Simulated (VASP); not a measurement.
VASP runs on Au$_{2}$S (space group Pn-3m) share one base input (PBEsol GGA, plane waves, VASP's PBE PAW potentials (set 64)) and change the settings named in each case.

### KPOINTS
```
Automatic mesh
0
Gamma
3 3 3
0 0 0
```

### POSCAR
```
Au2S
1
    5.3103700000     0.0000000000     0.0000000000
    0.0000000000     5.3103700000     0.0000000000
    0.0000000000     0.0000000000     5.3103700000
S Au
2 4
Direct
  0.0000000000   0.0000000000   0.0000000000
  0.5000000000   0.5000000000   0.5000000000
  0.2500000000   0.2500000000   0.7500000000
  0.2500000000   0.7500000000   0.2500000000
  0.7500000000   0.7500000000   0.7500000000
  0.7500000000   0.2500000000   0.2500000000
```

### INCAR
```
# general
SYSTEM  = Au2S
PREC    = Accurate
ENCUT   = 300
LREAL   = .FALSE.
LASPH   = .TRUE.

# electronic loop
EDIFF   = 1E-6
NELM    = 100
ALGO    = Normal
LMAXMIX = 6

# smearing
ISMEAR  = 0
SIGMA   = 0.01

# functional
GGA     = PS

# ions
ISIF    = 2

# output
LWAVE   = .FALSE.
LCHARG  = .FALSE.
```

POTCAR, in this order: S Au (PBE.64 set). Program: vasp_std.

| change | E(σ→0) (eV/atom) | pressure (GPa) |
|---|---|---|
| base run | -4.0602 | -3.51 |
| GGA removed, POTCAR S Au (LDA.64 set) | ___ | ___ |
| GGA_COMPAT = .FALSE., LNONCOLLINEAR = .TRUE., LSORBIT = .TRUE., MAGMOM = 0.0 0.0 0.0 0.0 0.0 0.0 0.0 0.0 0.0 0.0 0.0 0.0 0.0 0.0 0.0 0.0 0.0 0.0, program vasp_ncl | ___ | ___ |
| KPOINTS 6×6×6 Γ-centred mesh | -4.0619 | -3.59 |

What belongs in the gaps?

- GGA_COMPAT = .FALSE., LNONCOLLINEAR = .TRUE., LSORBIT = .TRUE., MAGMOM = 0.0 0.0 0.0 0.0 0.0 0.0 0.0 0.0 0.0 0.0 0.0 0.0 0.0 0.0 0.0 0.0 0.0 0.0, program vasp_ncl, E(σ→0) (eV/atom): -4.2245
- GGA_COMPAT = .FALSE., LNONCOLLINEAR = .TRUE., LSORBIT = .TRUE., MAGMOM = 0.0 0.0 0.0 0.0 0.0 0.0 0.0 0.0 0.0 0.0 0.0 0.0 0.0 0.0 0.0 0.0 0.0 0.0, program vasp_ncl, pressure (GPa): -3.91
- GGA removed, POTCAR S Au (LDA.64 set), E(σ→0) (eV/atom): -4.4354
- GGA removed, POTCAR S Au (LDA.64 set), pressure (GPa): -5.62

Energies of different potentials or functionals have different zeros.  Unless said otherwise, spin-orbit coupling is left out, though it shifts the bands of the heavy elements here.

The structure comes from a computed database's Au2S entry (Pn-3m); how it stands against other phases isn't given here. The cell was not relaxed at this level, its lattice was scaled by up to 2.5 %.
